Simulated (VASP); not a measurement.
# SnH2: band edges, masses and strain, part 3 of 3

Wanted: where the band edges of SnH2 lie, how heavy the carriers are and how strain moves the gap. The cell is generated by rule, not measured, and may not be a known phase.

VASP 6.6.1, plane waves and PAW; the level of theory is named at each step.

So far. Step 3 (Bands on a dense mesh): At 3.1 GPa the cell is away from the equilibrium volume of this level: left free, it would expand.

The structure was built from a prototype and need not be the compound's stable phase.

## Step 5: Orbitals for bands with HSE06

This step: PBE; plane waves and PAW (Sn_d, H); invented cell (VASP 6.6.1).

The hybrid starts from PBE orbitals, which saves many expensive cycles.

INCAR reads:

```
SYSTEM = SnH2
PREC = Accurate
ENCUT = 400
EDIFF = 1E-05
NELM = 100
ISMEAR = 0
SIGMA = 0.02
LREAL = .FALSE.
ALGO = Normal
GGA = PE
NBANDS = 14
LORBIT = 11
LWAVE = .TRUE.
LCHARG = .FALSE.
KPAR = 4
```

POSCAR reads:

```
SnH2
1.0
    3.3234005750      0.0000000000      0.0000000000
   -1.6617002870      2.8781493250      0.0000000000
    0.0000000000      0.0000000000      5.6135500000
Sn H
1 2
Direct
    0.0000000000      0.0000000000      0.0000000000
    0.3333333330      0.6666666670      0.1583595229
    0.6666666670      0.3333333330      0.8416404771
```

KPOINTS reads:

```
Automatic mesh
0
Gamma
6 6 4
0 0 0
```

The projector-augmented-wave data sets are Sn_d and H (LDA family, release 64).

Started as:

```console
> mpirun -np 4 vasp_std
```

Output:

```text
[banner, memory and clock lines left out]
running    4 mpi-ranks, on    1 nodes
 distrk:  each k-point on    1 cores,    4 groups
 distr:  one band on    1 cores,    1 groups

 POSCAR found type information on POSCAR SnH
 POSCAR found :  2 types and       3 ions
|                                                                             |
|               ----> ADVICE to this user running VASP <----                  |
|                                                                             |
|     You enforced a specific xc type in the INCAR file but a different       |
|     [... a line on the potential file left out ...]
|     I HOPE YOU KNOW WHAT YOU ARE DOING!                                     |
|                                                                             |

 LDA part: xc-table for (Slater+PW92), standard interpolation
 POSCAR, INCAR and KPOINTS ok, starting setup
 FFT: planning ... GRIDC
 FFT: planning ... GRID_SOFT
 FFT: planning ... GRID
 WAVECAR not read
 entering main loop
       N       E                     dE             d eps       ncg     rms          rms(c)
DAV:   1     0.883789827606E+02    0.88379E+02   -0.70432E+03   690   0.115E+03
DAV:   2    -0.147698739393E+01   -0.89856E+02   -0.85952E+02   738   0.303E+02
DAV:   3    -0.931251320991E+01   -0.78355E+01   -0.78008E+01   810   0.848E+01
DAV:   4    -0.952139585744E+01   -0.20888E+00   -0.20886E+00   768   0.155E+01
DAV:   5    -0.952944782582E+01   -0.80520E-02   -0.80519E-02   880   0.284E+00    0.406E+00
DAV:   6    -0.915853381315E+01    0.37091E+00   -0.16868E-01   890   0.348E+00    0.208E+00
DAV:   7    -0.904778442355E+01    0.11075E+00   -0.22367E-01   704   0.293E+00    0.374E-01
DAV:   8    -0.905054965843E+01   -0.27652E-02   -0.24049E-02   774   0.177E+00    0.129E-01
DAV:   9    -0.905083643600E+01   -0.28678E-03   -0.19920E-03   744   0.465E-01    0.748E-02
DAV:  10    -0.905094071498E+01   -0.10428E-03   -0.28911E-04   702   0.162E-01    0.307E-02
DAV:  11    -0.905099557078E+01   -0.54856E-04   -0.10963E-04   736   0.985E-02    0.185E-02
DAV:  12    -0.905098921004E+01    0.63607E-05   -0.11159E-05   652   0.316E-02
   1 F= -.90509892E+01 E0= -.90503091E+01  d E =-.136014E-02
 writing wavefunctions
```

Run time: 8.8 s. Hardware: 4 MPI ranks of AMD EPYC 7R43, shared host; peak memory 0.5 GiB; 32 s of CPU time.

From OUTCAR (step 5):

```text
   k-points           NKPTS =     24   k-points in BZ     NKDIM =     24   number of bands    NBANDS=     14

   NELECT =      16.0000    total number of electrons

 E-fermi :   3.3455

 k-point     1 :       0.0000    0.0000    0.0000
  band No.  band energies     occupation
    ...
      3     -18.7706      2.00000
      4     -18.6449      2.00000
      5     -18.6449      2.00000
      6      -8.6127      2.00000
      7      -2.2271      2.00000
      8       4.9077      0.00000
      9       7.7880      0.00000
     10       8.8079      0.00000
     11       9.6673      0.00000
     12       9.6673      0.00000
    ...

  Total        3.0004902      3.0004902     -0.0648349      0.0000000      0.0000000     -0.0000000
  in kB       89.5301246     89.5301246     -1.9345755      0.0000000      0.0000000     -0.0000000
  external PRESSURE =      59.0418913 kB  Pullay stress =       0.0000000 kB

 POSITION                                       TOTAL-FORCE (eV/Angst)
 -----------------------------------------------------------------------------------
      0.00000      0.00000      0.00000         0.000000      0.000000      0.000000
     -0.00000      1.91877      0.88896        -0.000000     -0.000000      0.206648
      1.66170      0.95938      4.72459         0.000000      0.000000     -0.206648
 -----------------------------------------------------------------------------------
    total drift:                               -0.000000     -0.000000     -0.000000

  FREE ENERGIE OF THE ION-ELECTRON SYSTEM (eV)
  ---------------------------------------------------
  free  energy   TOTEN  =        -9.0509892100 eV

  energy  without entropy=       -9.0496290661  energy(sigma->0) =       -9.05030914

[... 6 parts as in an earlier step ...]

[... 10 further parts left out ...]
```

The k-mesh is coarse for a metal. The PAW data sets were made with LDA, a small mismatch for this functional.

This step gave:

```yaml
electronic_steps: 12
bands: 14
irreducible_k_points: 24
free_energy_toten: -9.051 eV
energy_at_zero_smearing: -9.050 eV
fermi_energy: 3.345 eV
pressure: 5.904 GPa
```

Force by atom:

| atom | x (eV/Å) | y (eV/Å) | z (eV/Å) | size |
| --- | --- | --- | --- | --- |
| Sn1 | 0.000 | 0.000 | 0.000 | 0.000 |
| H2 | 0.000 | 0.000 | 0.207 | 0.207 |
| H3 | 0.000 | 0.000 | -0.207 | 0.207 |

## Step 6: Bands with HSE06

This step: HSE06; plane waves and PAW (Sn_d, H); invented cell (VASP 6.6.1).

A quarter of screened exact exchange corrects much of the semilocal gap error; its cost forces a coarser mesh.

INCAR reads:

```
SYSTEM = SnH2
PREC = Accurate
ENCUT = 400
EDIFF = 1E-06
NELM = 100
ISMEAR = 0
SIGMA = 0.02
LREAL = .FALSE.
ALGO = Normal
LHFCALC = .TRUE.
AEXX = 0.25
GGA = PE
HFSCREEN = 0.2
LASPH = .TRUE.
NBANDS = 14
PRECFOCK = Fast
LORBIT = 11
LWAVE = .FALSE.
LCHARG = .FALSE.
KPAR = 4
ISIF = 2
```

POSCAR is that of step 5.

KPOINTS is that of step 5.

KPOINTS_OPT reads:

```
Line mode
8
Line-mode
Reciprocal
  0.00000000   0.00000000   0.00000000 GAMMA
  0.50000000   0.00000000   0.00000000 M

  0.50000000   0.00000000   0.00000000 M
  0.33333333   0.33333333   0.00000000 K

  0.33333333   0.33333333   0.00000000 K
  0.00000000   0.00000000   0.00000000 GAMMA

  0.00000000   0.00000000   0.00000000 GAMMA
  0.00000000   0.00000000   0.50000000 A

  0.00000000   0.00000000   0.50000000 A
  0.50000000   0.00000000   0.50000000 L

  0.50000000   0.00000000   0.50000000 L
  0.33333333   0.33333333   0.50000000 H

  0.33333333   0.33333333   0.50000000 H
  0.00000000   0.00000000   0.50000000 A

  0.50000000   0.00000000   0.50000000 L
  0.50000000   0.00000000   0.00000000 M

  0.33333333   0.33333333   0.00000000 K
  0.33333333   0.33333333   0.50000000 H
```

The WAVECAR or CHGCAR of an earlier step is read.

Started as:

```console
> mpirun -np 4 vasp_std
```

Output:

```text
[banner, memory and clock lines left out]
running    4 mpi-ranks, on    1 nodes
 distrk:  each k-point on    1 cores,    4 groups
 distr:  one band on    1 cores,    1 groups

 POSCAR found type information on POSCAR SnH
 POSCAR found :  2 types and       3 ions
 [... a notice as in an earlier step ...]

 LDA part: xc-table for (Slater+PW92), standard interpolation
 found WAVECAR, reading the header
 POSCAR, INCAR and KPOINTS ok, starting setup
 FFT: planning ... GRIDC
 FFT: planning ... GRID_SOFT
 FFT: planning ... GRID
 reading WAVECAR
 the WAVECAR file was read successfully
 initial charge from wavefunction
 entering main loop
       N       E                     dE             d eps       ncg     rms          rms(c)
DAV:   1    -0.105339050747E+02   -0.10534E+02   -0.25831E-01   744   0.599E+00    0.526E-01
DAV:   2    -0.105364658206E+02   -0.25607E-02   -0.10925E-02   788   0.957E-01    0.448E-01
DAV:   3    -0.105364915275E+02   -0.25707E-04   -0.82602E-04   942   0.333E-01    0.302E-01
DAV:   4    -0.105365020534E+02   -0.10526E-04   -0.77657E-05   950   0.113E-01    0.187E-01
DAV:   5    -0.105365079026E+02   -0.58492E-05   -0.13745E-05   772   0.415E-02    0.116E-01
DAV:   6    -0.105365107208E+02   -0.28183E-05   -0.48105E-06   840   0.202E-02    0.705E-02
DAV:   7    -0.105365119945E+02   -0.12737E-05   -0.13526E-06   716   0.103E-02    0.425E-02
DAV:   8    -0.105365128302E+02   -0.83566E-06   -0.50412E-07   542   0.613E-03
   1 F= -.10536513E+02 E0= -.10535860E+02  d E =-.130519E-02
 Start KPOINTS_OPT (optional k-point list driver)
k-point batch [1-24\72]
       N       E                     dE             ncg
DAV:   1    -0.280355325695E+04   -0.11918E+05      678
DAV:   2    -0.528825556505E+04   -0.24847E+04      756
DAV:   3    -0.548449934073E+04   -0.19624E+03      744
DAV:   4    -0.549039066547E+04   -0.58913E+01      768
DAV:   5    -0.549060686786E+04   -0.21620E+00      890
DAV:   6    -0.549061592942E+04   -0.90616E-02      958
DAV:   7    -0.549061602124E+04   -0.91820E-04      926
DAV:   8    -0.549061602218E+04   -0.94118E-06      564
[...]
k-point batch [49-72\72]
       N       E                     dE             ncg
DAV:   1    -0.275060894475E+04   -0.14373E+05      678
DAV:   2    -0.529895215986E+04   -0.25483E+04      756
DAV:   3    -0.549556550405E+04   -0.19661E+03      804
DAV:   4    -0.550181117089E+04   -0.62457E+01      768
DAV:   5    -0.550201958139E+04   -0.20841E+00      880
DAV:   6    -0.550203033760E+04   -0.10756E-01      978
DAV:   7    -0.550203050381E+04   -0.16621E-03      882
DAV:   8    -0.550203050545E+04   -0.16419E-05      596
DAV:   9    -0.550203050568E+04   -0.22488E-06      504
```

It took 24 min on 4 MPI ranks; peak memory 1 GiB.

OUTCAR, selected parts (step 6):

```text
   k-points           NKPTS =     24   k-points in BZ     NKDIM =    144   number of bands    NBANDS=     14

   NELECT =      16.0000    total number of electrons

  exchange ACFDT corr.  =         0.00000000  see jH, gK, PRB 81, 115126

 E-fermi :   3.4101

 k-point     1 :       0.0000    0.0000    0.0000
  band No.  band energies     occupation
    ...
      3     -21.1899      2.00000
      4     -21.0642      2.00000
      5     -21.0642      2.00000
      6     -10.1335      2.00000
      7      -3.1289      2.00000
      8       5.1086      0.00000
      9       8.4041      0.00000
     10       9.5301      0.00000
     11      10.3232      0.00000
     12      10.3232      0.00000
    ...

  Total        2.7460906      2.7460906     -0.2015144      0.0000000      0.0000000     -0.0000000
  in kB       81.9392222     81.9392223     -6.0128858      0.0000000      0.0000000     -0.0000000
  external PRESSURE =      52.6218529 kB  Pullay stress =       0.0000000 kB

 POSITION                                       TOTAL-FORCE (eV/Angst)
 -----------------------------------------------------------------------------------
      0.00000      0.00000      0.00000        -0.000000     -0.000000      0.000000
     -0.00000      1.91877      0.88896         0.000000     -0.000000      0.158637
      1.66170      0.95938      4.72459        -0.000000      0.000000     -0.158637
 -----------------------------------------------------------------------------------
    total drift:                                0.000000     -0.000000     -0.000002

  FREE ENERGIE OF THE ION-ELECTRON SYSTEM (eV)
  ---------------------------------------------------
  free  energy   TOTEN  =       -10.5365128302 eV

  energy  without entropy=      -10.5352076425  energy(sigma->0) =      -10.53586024

[... 7 parts as in an earlier step ...]

[... 9 further parts left out ...]
```

Numbers from this step:

```
electronic steps        : 8
free energy (TOTEN)     : -10.54 eV
energy at zero smearing : -10.54 eV
Fermi energy            : 3.410 eV
pressure                : 5.262 GPa
```

Electronic bands along the path, in eV, zero at the Fermi level; # counts the bands kept:

| point | #1 | #2 | #3 | #4 | #5 | #6 | #7 |
| --- | --- | --- | --- | --- | --- | --- | --- |
| Γ | -13.54 | -6.54 | 1.70 | 4.99 | 6.12 | 6.91 | 6.91 |
| 0.43 of the way | -12.62 | -5.80 | 0.21 | 2.49 | 3.50 | 4.71 | 7.92 |
| M | -8.62 | -8.31 | -1.89 | 0.17 | 2.88 | 5.93 | 6.18 |
| 0.43 of the way | -8.28 | -8.01 | -3.12 | 0.51 | 2.18 | 5.59 | 6.69 |
| K | -6.93 | -6.93 | -6.46 | 1.64 | 2.66 | 2.66 | 7.75 |
| 0.57 of the way | -12.30 | -5.59 | -0.24 | 1.45 | 2.79 | 6.39 | 6.64 |
| Γ | -13.54 | -6.54 | 1.70 | 4.99 | 6.12 | 6.91 | 6.91 |
| 0.43 of the way | -13.53 | -6.68 | 2.25 | 5.00 | 6.18 | 6.93 | 6.93 |
| A | -13.50 | -6.88 | 3.36 | 5.04 | 6.89 | 6.95 | 6.95 |
| 0.43 of the way | -12.57 | -6.11 | 0.15 | 2.88 | 4.75 | 5.80 | 6.66 |
| L | -8.58 | -8.26 | -2.08 | -0.40 | 2.92 | 5.29 | 7.03 |
| 0.43 of the way | -8.25 | -7.96 | -3.17 | -0.06 | 1.81 | 5.36 | 7.74 |
| H | -6.90 | -6.90 | -6.41 | 1.05 | 2.15 | 2.15 | 10.47 |
| 0.43 of the way | -11.28 | -5.41 | -2.24 | -0.09 | 4.87 | 5.23 | 6.85 |
| A | -13.50 | -6.88 | 3.36 | 5.04 | 6.89 | 6.95 | 6.95 |
| jump to L | -8.58 | -8.26 | -2.08 | -0.40 | 2.92 | 5.29 | 7.03 |
| 0.43 of the way | -8.60 | -8.28 | -2.01 | -0.19 | 2.90 | 5.38 | 7.02 |
| M | -8.62 | -8.31 | -1.89 | 0.17 | 2.88 | 5.93 | 6.18 |
| jump to K | -6.93 | -6.93 | -6.46 | 1.64 | 2.66 | 2.66 | 7.75 |
| 0.43 of the way | -6.92 | -6.92 | -6.44 | 1.40 | 2.44 | 2.44 | 8.48 |
| H | -6.90 | -6.90 | -6.41 | 1.05 | 2.15 | 2.15 | 10.47 |

Of the projections kept (Sn, H), the largest for each band there; the rest of the weight can lie on other orbitals:

| point | #1 | #2 | #3 | #4 | #5 | #6 | #7 |
| --- | --- | --- | --- | --- | --- | --- | --- |
| Γ | Sn 0.80 | H 0.54 | Sn 0.87 | H 0.62 | H 0.55 | Sn 0.98 | Sn 0.98 |
| M | Sn 0.57 | Sn 0.86 | H 0.52 | Sn 0.91 | Sn 0.96 | Sn 0.75 | Sn 0.92 |
| K | Sn 0.53 | Sn 0.53 | Sn 0.99 | Sn 0.98 | Sn 0.64 | Sn 0.64 | Sn 0.81 |
| Γ | Sn 0.80 | H 0.54 | Sn 0.87 | H 0.62 | H 0.55 | Sn 0.98 | Sn 0.98 |
| A | Sn 0.80 | H 0.53 | H 0.97 | Sn 0.55 | Sn 0.82 | Sn 0.98 | Sn 0.98 |
| L | Sn 0.57 | Sn 0.86 | H 0.51 | Sn 0.92 | Sn 0.96 | Sn 0.84 | Sn 0.55 |

The electronic bands as a text plot (rows in eV, shown from -8.0 to 5.1 only):

```
    4.9 |** *  *   *    *     ******  *            *    *
    4.3 | **        *   *    *      *        *         *
    3.8 |   ***          *             *      *   *
    3.2 |    ***      **    *    *****  **             **
    2.7 |  ***  **   *    **          *   **    **    *  ******
    2.1 |  *      ***       *   *    * *    *  *      *        **
    1.6 |**   *      *    ** ***             **              **
    1.0 |          ** **                *      *    **         **
    0.5 |   *  *  *      *                    * **
   -0.1 |       **      * **          *  *  **     ***    ***
   -0.6 |                                 **      *      *
   -1.2 |
   -1.7 |    *  *                      *                   **
   -2.3 |     ** **      *               ***       *     **
   -2.8 |                               *   *
   -3.3 |
   -3.9 |          *    *                    *    *
   -4.4 |
   -5.0 |           *    *                    *
   -5.5 |   **        *** **           *        ****
   -6.1 |  *  *       **    *         * *       **  **
   -6.6 |**          *       *********         *      ***    ****
   -7.2 |      *     *                   *    *              ***
   -7.7 |          **                        **
         Γ      M    K        Γ   A       L    H       A|L M|K  H
```

Force by atom:

| atom | x (eV/Å) | y (eV/Å) | z (eV/Å) | size |
| --- | --- | --- | --- | --- |
| Sn1 | 0.000 | 0.000 | 0.000 | 0.000 |
| H2 | 0.000 | 0.000 | 0.159 | 0.159 |
| H3 | 0.000 | 0.000 | -0.159 | 0.159 |

The largest force, 0.16 eV/Å, shows that the atoms would still move at this level, mesh and basis.

## Step 7: What came out

```json
{
 "gap, LDA": "none",
 "gap with spin-orbit coupling": "none",
 "gap, HSE06 without spin-orbit coupling": "none"
}
```

What this shows: At this level the bands overlap or touch. Masses were not obtained, since there is no gap at this level. The strain response was not obtained, since there is no gap at this level.

[Lines on the potential files, build, host, timing and source positions are cut from VASP's logs without a mark.]

[Logs are printed without paths, hosts, clocks, repeated set-up lines and the standing remarks that a program may print on its own settings, such as how far it seeks lower states.]

[Hosts, paths, dates, database ids (printed as entryN), source tags and the programs' standing remarks are cut or masked in the printed files.]

[In band tables of VASP the shares of atoms and orbitals are scaled to a sum of 1 inside the atoms' spheres.]
